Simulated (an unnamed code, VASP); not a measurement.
# Cross-check of Si6HCl between VASP and the unnamed code, part 2 of 2

One calculation is typed for both programs; each brings its own data sets. How far apart do they land? The cell is taken from a series of runs on this material, whose earlier steps may have relaxed, scaled, displaced or heated it; both programs get it as it stands.

VASP 6.6.1 and the unnamed code.

So far: The starting structure; VASP: single point, PBE.

## (3) the unnamed code: single point, PBE

Level of this step: the unnamed code beside VASP: Kohn-Sham DFT, plane waves, PBE (unnamed code).

The unnamed code runs on its default PAW (the set named soft_2) files.

The same cell, functional, mesh and smearing now go to the unnamed code, which takes its cutoff from its data sets.

The input, input.yaml:

```yaml
crystal:
  lattice:
    - [7.6791796437, 0.0, 0.0]
    - [3.8395898218, 6.6503646517, 0.0]
    - [0.0, 0.0, 24.5937769138]
  atoms:
    - { symbol: Cl, position: [0.0, 0.0, 0.7166974054] }
    - { symbol: Cl, position: [0.5, 0.0, 0.7166974054] }
    - { symbol: Cl, position: [0.0, 0.5, 0.7166974054] }
    - { symbol: Cl_h, position: [0.5, 0.5, 0.7166974054] }
    - { symbol: Si_h, position: [0.0, 0.0, 0.6323314775] }
    - { symbol: Si, position: [0.5, 0.0, 0.6323314775] }
    - { symbol: Si, position: [0.0, 0.5, 0.6323314775] }
    - { symbol: Si_h, position: [0.5, 0.5, 0.6323314775] }
    - { symbol: Si_h, position: [0.8333333333, 0.3333333333, 0.6005676334] }
    - { symbol: Si, position: [0.3333333333, 0.3333333333, 0.6005676334] }
    - { symbol: Si, position: [0.8333333333, 0.8333333333, 0.6005676334] }
    - { symbol: Si, position: [0.3333333333, 0.8333333333, 0.6005676334] }
    - { symbol: Si, position: [0.8333333333, 0.3333333333, 0.5043453093] }
    - { symbol: Si, position: [0.3333333333, 0.3333333333, 0.5043453093] }
    - { symbol: Si, position: [0.8333333333, 0.8333333333, 0.5043453093] }
    - { symbol: Si, position: [0.3333333333, 0.8333333333, 0.5043453093] }
    - { symbol: Si_h, position: [0.1666666667, 0.1666666667, 0.4718162087] }
    - { symbol: Si, position: [0.6666666667, 0.1666666667, 0.4718162087] }
    - { symbol: Si, position: [0.1666666667, 0.6666666667, 0.4718162087] }
    - { symbol: Si, position: [0.6666666667, 0.6666666667, 0.4718162087] }
    - { symbol: Si, position: [0.1666666667, 0.1666666667, 0.375857398] }
    - { symbol: Si, position: [0.6666666667, 0.1666666667, 0.375857398] }
    - { symbol: Si, position: [0.1666666667, 0.6666666667, 0.375857398] }
    - { symbol: Si, position: [0.6666666667, 0.6666666667, 0.375857398] }
    - { symbol: Si, position: [0.0, 0.0, 0.343989458] }
    - { symbol: Si, position: [0.5, 0.0, 0.343989458] }
    - { symbol: Si, position: [0.0, 0.5, 0.343989458] }
    - { symbol: Si, position: [0.5, 0.5, 0.343989458] }
    - { symbol: H, position: [0.0, 0.0, 0.284624847] }
    - { symbol: H, position: [0.5, 0.0, 0.284624847] }
    - { symbol: H, position: [0.0, 0.5, 0.284624847] }
    - { symbol: H, position: [0.5, 0.5, 0.284624847] }
kpoints:
  mp_grid: { grid: [3, 3, 1] }
scf:
  occupations: { method: fermi_dirac, width: 0.02 }
  n_extra_bands: 23
hamiltonian:
  xc: pbe
  pseudopotentials: { kind: paw }
output:
  forces: true
  write_potential: true
  volumetric_format: []
  core_levels:
    shells: { Cl_h: "2p", Si_h: "2p" }
    counted_from: conduction_bottom
    add_spin: false
efield:
  axis: 3
  dipole_correction: true
```

Launch:

```bash
$ dft run input.yaml --threads 4 --pin off --max-ram 8192MiB --backend cpu --events-out ev --progress --plain --runs-dir out
```

Numbers of over 12 decimals in the logs are rounded to 6 here.

The program printed:

```text
scf.n_extra_bands = 23 over 64 filled bands (N_el = 128.0): the run solves 87 bands
Engine: dft, x86_64-unknown-linux-gnu
Pseudopotentials: kind: paw
Pseudopotential: Cl, paw, valence charge 7, recommended cutoff 420 eV (normal), Cl.paw
Pseudopotential: Si, paw, valence charge 4, recommended cutoff 420 eV (normal), Si.paw
Pseudopotential: H, paw, valence charge 1, recommended cutoff 420 eV (normal), H.paw
Functional definition: PBE
  parameter kappa = 0.804
  parameter beta = 0.066725
  exchange = pbe_x(kappa = kappa, mu = beta*pi^2/3)
  correlation = pbe_c(beta = beta)
Crystal: 32 atoms, lattice volume = 1255.988 Å³
Basis set: ecut = 420 eV, 24521 PW (Γ), exchange–correlation on 108×108×360 points (8 copies of the dense FFT grid, shifted against one another)
Bands: 87, of which v1, the nominal top of the filled ones, is band 64 counted from 1 (63 counted from 0)
Symmetry: 1 space group operations
Space group: P1 (ITA 1), of the structure as read, at distance tolerance 1.1e-4 Å
k-points: 5 of 9 (time reversal used)
Non-local potential: Cl, projectors of the file, l = 0: 2, l = 1: 2, l = 2: 2
Non-local potential: Si, projectors of the file, l = 0: 2, l = 1: 2, l = 2: 2
Non-local potential: H, projectors of the file, l = 0: 2, l = 1: 1
PAW form: soft (Blöchl's): semilocal exchange-correlation on the pseudo side does not see the compensation charge
PAW one-centre angular grid: Cl, 110 points (default); XC on 64 Gauss nodes
PAW one-centre angular grid: Si, 110 points (default); XC on 64 Gauss nodes
PAW one-centre angular grid: H, 110 points (default); XC on 64 Gauss nodes
Initial density: superposition of atomic densities (neutral atoms: chi_scale 0, normalization atom), corrected by the library's trained network
Initial wavefunctions: pseudopotential atomic-orbital guess
Functional: x = pbe(κ = 0.804, μ = 0.219515), c = pbe(β = 0.066725)
SCF iter   1: F=—  HF=-19645.812878 eV  |F-HF|=—  |Δ(HF+E_count)|=         —  Δρ=1.78e-3  dr2=3.92e-1  ethr=1.77e-3  p=-0.445 e·Å  D=-6.41e-2 V/Å  ΔV_dip=1.58 eV  dr2_dipole=5.84e-2  V_vac-E_F(+/−)=5.19/3.61 eV  ⟨swp⟩=8.4  Hψ=2401  notcnv=0  defer=14
efield: sawtooth ramp at fractional position 0.9507 (placed from the atoms, in the widest stretch of the axis that holds none; the zero of the levels goes with the place), width 0.1000; the density the first Hamiltonian is built on has a dipole p = -0.445 e·Å; the dipole correction subtracts the counter field D = -6.41e-2 V/Å, which shifts the + side's vacuum level by +1.58 eV against the − side's; the planar-averaged density in the ramp window peaks in size at 1.4e-5 e/Å³
preconditioner: auto → Resta (q_TF=auto, 1.865 Å⁻¹)  ε∞=3.0  [insulator: Δε(μ)=1.024 eV  Ē_g=8.282 eV  σ=0.020 eV  W_gap=1.00  n_scr=134 (ndim 8)  ℏωp=11.9 eV  f_vac=0.472  D(μ)=0.00/eV (n_scr^D=0)  ε∞_Penn≈3.0  vacuum switching on, ρ_ref=5.0e-3 e/Å³]
SCF iter   2: F=—  HF=-19645.761563 eV  |F-HF|=—  |Δ(HF+E_count)|=   5.13e-2  Δρ=7.96e-4  dr2=5.48e-2  ethr=3.06e-4  p=-0.291 e·Å  D=-4.20e-2 V/Å  ΔV_dip=1.03 eV  dr2_dipole=1.92e-2  V_vac-E_F(+/−)=5.19/4.16 eV  ⟨swp⟩=3.2  Hψ=624  notcnv=0  defer=76
SCF iter   3: F=—  HF=-19645.755613 eV  |F-HF|=—  |Δ(HF+E_count)|=   5.95e-3  Δρ=4.26e-4  dr2=3.90e-3  ethr=4.28e-5  p=-0.354 e·Å  D=-5.09e-2 V/Å  ΔV_dip=1.25 eV  dr2_dipole=1.40e-3  V_vac-E_F(+/−)=5.26/4.01 eV  ⟨swp⟩=3.8  Hψ=567  notcnv=0  defer=76
SCF iter   4: F=—  HF=-19645.756084 eV  |F-HF|=—  |Δ(HF+E_count)|=   4.71e-4  Δρ=2.23e-4  dr2=1.07e-3  ethr=3.05e-6  p=-0.334 e·Å  D=-4.82e-2 V/Å  ΔV_dip=1.19 eV  dr2_dipole=1.71e-5  V_vac-E_F(+/−)=5.23/4.05 eV  ⟨swp⟩=2.2  Hψ=687  notcnv=0  defer=76
SCF iter   5: F=—  HF=-19645.756624 eV  |F-HF|=—  |Δ(HF+E_count)|=   5.40e-4  Δρ=5.34e-5  dr2=6.32e-5  ethr=8.39e-7  p=-0.332 e·Å  D=-4.79e-2 V/Å  ΔV_dip=1.18 eV  dr2_dipole=1.16e-5  V_vac-E_F(+/−)=5.24/4.06 eV  ⟨swp⟩=2.0  Hψ=562  notcnv=0  defer=76
SCF iter   6: F=—  HF=-19645.756334 eV  |F-HF|=—  |Δ(HF+E_count)|=   2.90e-4  Δρ=2.11e-5  dr2=8.30e-6  ethr=4.94e-8  p=-0.330 e·Å  D=-4.75e-2 V/Å  ΔV_dip=1.17 eV  dr2_dipole=2.39e-8  V_vac-E_F(+/−)=5.24/4.07 eV  ⟨swp⟩=2.0  Hψ=714  notcnv=0  defer=76
SCF iter   7: F=—  HF=-19645.756340 eV  |F-HF|=—  |Δ(HF+E_count)|=   6.48e-6  Δρ=5.09e-6  dr2=7.23e-7  ethr=6.48e-9  p=-0.329 e·Å  D=-4.74e-2 V/Å  ΔV_dip=1.17 eV  dr2_dipole=1.75e-9  V_vac-E_F(+/−)=5.24/4.07 eV  ⟨swp⟩=2.0  Hψ=664  notcnv=0  defer=76
SCF iter   8: F=-19645.756341 eV  HF=-19645.756341 eV  |F-HF|=9.95e-9  |Δ(HF+E_count)|=   2.24e-7  Δρ=1.50e-6  dr2=3.01e-8  ethr=7.81e-11  p=-0.329 e·Å  D=-4.74e-2 V/Å  ΔV_dip=1.17 eV  dr2_dipole=1.97e-10  V_vac-E_F(+/−)=5.24/4.07 eV  ⟨swp⟩=24.2  Hψ=4522  notcnv=0
SCF 1 converged in 8 iterations: F = -19645.756341 eV  dr2 = 3.01e-8
  greatest PAW one-centre occupation: 0.911 electrons in one spin orbital (limit 2), on the Cl atom at site 1 (counted from 0), in its partial waves of l = 0
[...]
── core hole 1/5: 2p of Cl_h 3 ──
── 2p of Cl_h 3: 199.535 eV over the cell without the hole, in 18 iterations ──
── core hole 2/5: 2p of Si_h 4 ──
── 2p of Si_h 4: 100.621 eV over the cell without the hole, in 14 iterations ──
── core hole 3/5: 2p of Si_h 7 ──
── 2p of Si_h 7: 100.621 eV over the cell without the hole, in 14 iterations ──
── core hole 4/5: 2p of Si_h 8 ──
── 2p of Si_h 8: 99.851 eV over the cell without the hole, in 13 iterations ──
── core hole 5/5: 2p of Si_h 16 ──
── 2p of Si_h 16: 99.910 eV over the cell without the hole, in 17 iterations ──
SCF converged after 8 iterations
Free energy (F): -19645.756341 eV
Harris-Foulkes:  -19645.756341 eV  (|F-HF|=9.95e-9)
Internal energy: -19645.756341 eV  (E = F + TS)
E sigma→0 (E₀):  -19645.756341 eV
Fermi energy:    0.396747 eV
Dipole field:    D = -0.047402 V/Å  (p = -0.329019 e·Å, saw-weighted, corrected)
Work function:   Φ+ = 5.2382 eV   Φ− = 4.0724 eV
Levels:          The Fermi level and band energies are counted from a zero that moves with the ramp; work functions are not
--- Per-component energies (eV) ---
  E_band       = -708.517997
  E_kinetic    = 1668.662804
  E_local      = -33405.337547  (includes V_loc(G=0)·N_el)
  E_nonlocal   = 743.100870
  E_hartree    = 15991.742222
  E_xc         = -1786.838440
  E_vxc        = -1653.114461  (∫ρ·V_xc dr)
  E_paw        = -14946.614571  (= ΣΔE_a)
  E_vpaw       = -49.961352  (= ΣTr[D̂ρ^β])
  E_aug_tail   = -0.004541  (compensation charges beyond the density's cutoff)
  E_efield     = 0.007798  (sawtooth field / dipole correction)
  E_vefield    = 4.660033  (∫n·V_field dr)
  E_ewald      = 12089.525064
  E_smearing   = -0.000000  (= −TS)
  E_closure    = -0.000000  (closes the sum)
  Σ components = -19645.756341   (vs F -19645.756341, Δ=0.00e0)
--- Forces (eV/Å), atoms counted from 1 ---
  atom   1  Cl      -0.00000011    -0.00000010     0.00029486
  atom   2  Cl      -0.00000002     0.00000007     0.00029362
  atom   3  Cl      -0.00000015     0.00000002     0.00029437
  atom   4  Cl_h    -0.00000005    -0.00000002     0.00029393
  atom   5  Si_h    -0.00000015     0.00000034    -0.00101366
  atom   6  Si       0.00000016    -0.00000017    -0.00101338
  atom   7  Si      -0.00000068     0.00000010    -0.00101360
  atom   8  Si_h     0.00000039    -0.00000003    -0.00101341
  atom   9  Si_h    -0.00000011     0.00000037     0.00647953
  atom  10  Si       0.00000035    -0.00000054     0.00647875
  atom  11  Si      -0.00000060     0.00000005     0.00647953
  atom  12  Si       0.00000047    -0.00000031     0.00647920
  atom  13  Si      -0.00000031     0.00000033    -0.01061436
  atom  14  Si       0.00000018    -0.00000046    -0.01061457
  atom  15  Si      -0.00000053     0.00000003    -0.01061475
  atom  16  Si       0.00000065    -0.00000022    -0.01061470
  atom  17  Si_h     0.00000069    -0.00000009     0.00922318
  atom  18  Si      -0.00000030     0.00000016     0.00922371
  atom  19  Si       0.00000026    -0.00000018     0.00922327
  atom  20  Si      -0.00000007     0.00000035     0.00922353
  atom  21  Si       0.00000018    -0.00000016    -0.08069257
  atom  22  Si      -0.00000004     0.00000011    -0.08069265
  atom  23  Si       0.00000039    -0.00000021    -0.08069258
  atom  24  Si       0.00000003     0.00000011    -0.08069248
  atom  25  Si       0.00000033     0.00000019     0.85120279
  atom  26  Si       0.00000003    -0.00000001     0.85120340
  atom  27  Si       0.00000003    -0.00000007     0.85120299
  atom  28  Si       0.00000007     0.00000006     0.85120340
  atom  29  H        0.00000016     0.00000000    -0.77485151
  atom  30  H        0.00000016     0.00000010    -0.77485242
  atom  31  H        0.00000003    -0.00000009    -0.77485175
  atom  32  H        0.00000009    -0.00000013    -0.77485197
  max |Σ_I F_I| component: 1.10e-4 eV/Å
--- Band table (eV; the first three rows and the last of 5) ---
  k-point 0: bands = [... 60 lower, -0.5452, -0.5452, -0.1114, -0.1114, 0.9131, 0.9131, 0.9131, 1.4574, ... 19 higher]
  k-point 1: bands = [... 60 lower, -1.3962, -1.0534, -1.0043, -0.4836, 1.0537, 1.6494, 1.7606, 1.7606, ... 19 higher]
  k-point 2: bands = [... 60 lower, -1.3962, -1.0534, -1.0043, -0.4836, 1.0537, 1.6494, 1.7606, 1.7606, ... 19 higher]
  k-point 4: bands = [... 60 lower, -1.7339, -1.3464, -1.3464, -1.3464, 1.9016, 2.2378, 2.2378, 2.2378, ... 19 higher]
--- Core levels from the conduction bottom, as differences alone (as output.core_levels.counted_from types it; a hole's nearest image at 7.7 Å) ---
  the holes have no spin, as output.core_levels.add_spin types it
  atom         alike  shell      binding/eV   shift/eV difference/eV images/eV   SCF
  Cl_h 3           1     2p               –     +0.000       199.535         –    18
  Si_h 4           1     2p               –     +0.000       100.621         –    14
  Si_h 7           1     2p               –     -0.000       100.621         –    14
  Si_h 8           1     2p               –     -0.770        99.851         –    13
  Si_h 16          1     2p               –     -0.710        99.910         –    17
  the dataset of Cl_h with a 2p hole: scattering error 0.000 eV (0.001 eV in the local channel); free atom: scalar-relativistic, large and small components
  the two lines of Cl_h's 2p: 2p1/2 +1.086 eV and 2p3/2 -0.543 eV off its levels, 1 : 2 in strength
  the dataset of Si_h with a 2p hole: scattering error 0.000 eV (0.000 eV in the local channel); free atom: scalar-relativistic, large and small components
  the two lines of Si_h's 2p: 2p1/2 +0.408 eV and 2p3/2 -0.204 eV off its levels, 1 : 2 in strength
```

The job ended after 2 min (4 threads of Intel Xeon at 2.80GHz (Skylake/Cascade Lake), shared host; peak memory 2.6 GiB).

Reading the cycles: dr2 is the Hartree energy of the density residual (eV), the measure of convergence; HF is the Harris–Foulkes estimate of the energy, which meets the free energy F at convergence.

## (4) Differences

Known differences besides the potentials themselves: the cutoff is 420 eV in the unnamed code and 400 eV in VASP (PREC = Accurate, projectors in real space). Total energies have different zeros and are not compared.

The two programs side by side:

```tsv
quantity	unnamed code	VASP	difference
gap on the k mesh (eV)	1.025	1.027	-0.003
```

Forces on 10 of the 32 atoms, those with the largest forces and the largest differences (eV/Å; atoms numbered as in POSCAR):

```tsv
atom	unnamed code x, y, z	VASP x, y, z
Cl1	0.000, 0.000, 0.000	0.000, 0.000, -0.042
Cl3	0.000, 0.000, 0.000	0.000, 0.000, -0.042
Cl4	0.000, 0.000, 0.000	0.000, 0.000, -0.042
Si25	0.000, 0.000, 0.851	0.000, 0.000, 0.847
Si26	0.000, 0.000, 0.851	0.000, 0.000, 0.847
Si27	0.000, 0.000, 0.851	0.000, 0.000, 0.847
Si28	0.000, 0.000, 0.851	0.000, 0.000, 0.847
H30	0.000, 0.000, -0.775	0.000, 0.000, -0.769
H31	0.000, 0.000, -0.775	0.000, 0.000, -0.769
H32	0.000, 0.000, -0.775	0.000, 0.000, -0.769
```

The forces differ by 12 meV/Å r.m.s., which is 5.1 % of the r.m.s. force of 0.234 eV/Å (both taken over all components). A gap on the mesh is an upper bound, since the band edges may lie between its points. Where the cell holds vacuum, a pressure given here is an average over it and none of the material.

## (5) Outcome

| Item | Value |
| --- | --- |
| r.m.s. force difference (single point, PBE) | 5.1 % of the r.m.s. force |

In words: The r.m.s. force difference is 5.1 % of the r.m.s. force (single point, PBE), beyond the 3 % picked in this series as the mark of a large difference. How closely two codes agree says nothing of how well the functional describes the real material.

[Lines on the potential files, build, host, timing and source positions are cut from VASP's logs without a mark.]

[Logs are printed without paths, hosts, clocks, repeated set-up lines and the standing remarks that a program may print on its own settings, such as how far it seeks lower states.]

[Hosts, paths, dates, database ids (printed as entryN), source tags and the programs' standing remarks are cut or masked in the printed files.]

[VASP runs that did not converge can be left out without a line of their own.]
